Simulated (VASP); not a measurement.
All values below come from RPBE GGA, VASP's PBE PAW potentials (set 64) (plane waves; VASP).

VASP ran on this input.

### POSCAR
```
HfB2
3.1576020
  0.5000000399  -0.8660255476   0.0000000000
  0.5000000399   0.8660255476   0.0000000000
  0.0000000000   0.0000000000   1.1121671419
Hf B
1 2
Direct
  0.0000000000   0.0000000000   0.0000000000
  0.3333330000   0.6666670000   0.5000000000
  0.6666670000   0.3333330000   0.5000000000
```

**KPOINTS**
```
k-points along high-symmetry lines
10
Line-mode
Reciprocal
  0.000000   0.000000   0.000000 ! GAMMA
 -0.000000   0.500000   0.000000 ! M

 -0.000000   0.500000   0.000000 ! M
 -0.333333   0.666667   0.000000 ! K

 -0.333333   0.666667   0.000000 ! K
  0.000000   0.000000   0.000000 ! GAMMA

  0.000000   0.000000   0.000000 ! GAMMA
  0.000000   0.000000   0.500000 ! A

  0.000000   0.000000   0.500000 ! A
 -0.000000   0.500000   0.500000 ! L

 -0.000000   0.500000   0.500000 ! L
 -0.333333   0.666667   0.500000 ! H

 -0.333333   0.666667   0.500000 ! H
  0.000000   0.000000   0.500000 ! A

 -0.000000   0.500000   0.500000 ! L
 -0.000000   0.500000   0.000000 ! M

 -0.333333   0.666667   0.500000 ! H
 -0.333333   0.666667   0.000000 ! K
```

**INCAR**
```
! general
SYSTEM  = HfB2
PREC    = Accurate
ENCUT   = 520
LREAL   = .False.
LASPH   = .True.
ICHARG  = 11

! electronic loop
EDIFF   = 1E-7
NELM    = 100
ALGO    = Normal
LMAXMIX = 6

! smearing
ISMEAR  = 0
SIGMA   = 0.05

! functional
GGA     = RP

! output
LWAVE   = .False.
LCHARG  = .False.
LORBIT  = 11
```

POTCAR, in this order: Hf_pv B (PBE.64 set). Program: vasp_std. Read from the step before: CHGCAR.

The resulting files:

### OSZICAR
```
       N       E                     dE             d eps       ncg     rms          rms(c)
DAV:   1     0.307202791599E+02    0.30720E+02   -0.84620E+03  2160   0.126E+03
DAV:   2    -0.226171409639E+02   -0.53337E+02   -0.49507E+02  2696   0.237E+02
DAV:   3    -0.243055896744E+02   -0.16884E+01   -0.16625E+01  2804   0.318E+01
DAV:   4    -0.243244261434E+02   -0.18836E-01   -0.18605E-01  2632   0.352E+00
DAV:   5    -0.243247091976E+02   -0.28305E-03   -0.28277E-03  2756   0.350E-01
DAV:   6    -0.243247160938E+02   -0.68962E-05   -0.68955E-05  2656   0.457E-02
DAV:   7    -0.243247162712E+02   -0.17735E-06   -0.17760E-06  2760   0.619E-03
DAV:   8    -0.243247162769E+02   -0.57448E-08   -0.55591E-08  2040   0.922E-04
   1 F= -.24324716E+02 E0= -.24323626E+02  d E =-.218129E-02
```

### OUTCAR
```
 val. band max:        7.9703201697   @ k =  -0.0000   0.0000   0.5000

 cond. band min:       8.0222748683   @ k =   0.0000   0.0000   0.4444



 k-point     1 :       0.0000    0.0000    0.0000
  band No.  band energies     occupation
      1     -23.1181      2.00000
      2     -22.6375      2.00000
      3     -22.6375      2.00000
      4      -6.0795      2.00000
      5       4.6529      2.00000
      6       4.7827      2.00000
      7       4.7907      2.00000
      8       4.7908      2.00000
      9      11.5691      0.00000
     10      11.5691      0.00000
     11      12.1739      0.00000
     12      12.1747      0.00000

 k-point     2 :       0.0000    0.0556    0.0000
  band No.  band energies     occupation
      1     -23.1144      2.00000
      2     -22.6603      2.00000
      3     -22.6426      2.00000
      4      -6.0138      2.00000
      5       4.5888      2.00000
      6       4.7222      2.00000
      7       4.7278      2.00000
      8       4.7852      2.00000
      9      11.5096      0.00000
     10      11.5222      0.00000
     11      11.6554      0.00000
     12      11.7333      0.00000

 k-point     3 :       0.0000    0.1111    0.0000
  band No.  band energies     occupation
      1     -23.1038      2.00000
      2     -22.7256      2.00000
      3     -22.6571      2.00000
      4      -5.8197      2.00000
      5       4.0564      2.00000
      6       4.5786      2.00000
      7       4.7626      2.00000
      8       4.9101      2.00000
      9      10.6861      0.00000
     10      11.3683      0.00000
     11      11.3908      0.00000
     12      11.8404      0.00000

 k-point     4 :       0.0000    0.1667    0.0000
  band No.  band energies     occupation
      1     -23.0875      2.00000
      2     -22.8240      2.00000
      3     -22.6793      2.00000
      4      -5.5059      2.00000
      5       3.3253      2.00000
      6       4.3730      2.00000
      7       4.7116      2.00000
...
```

The density is held fixed in this step, so its total energy and stress have no physical meaning. Unless said otherwise, spin-orbit coupling is left out, though it shifts the bands of the heavy elements here.

The compound is HfB2 in the AlB2 type structure. It was relaxed first. It is a metal: the "val. band max" and "cond. band min" in the OUTCAR are only the highest filled and lowest empty levels among the sampled k-points, and their small separation is no band gap.
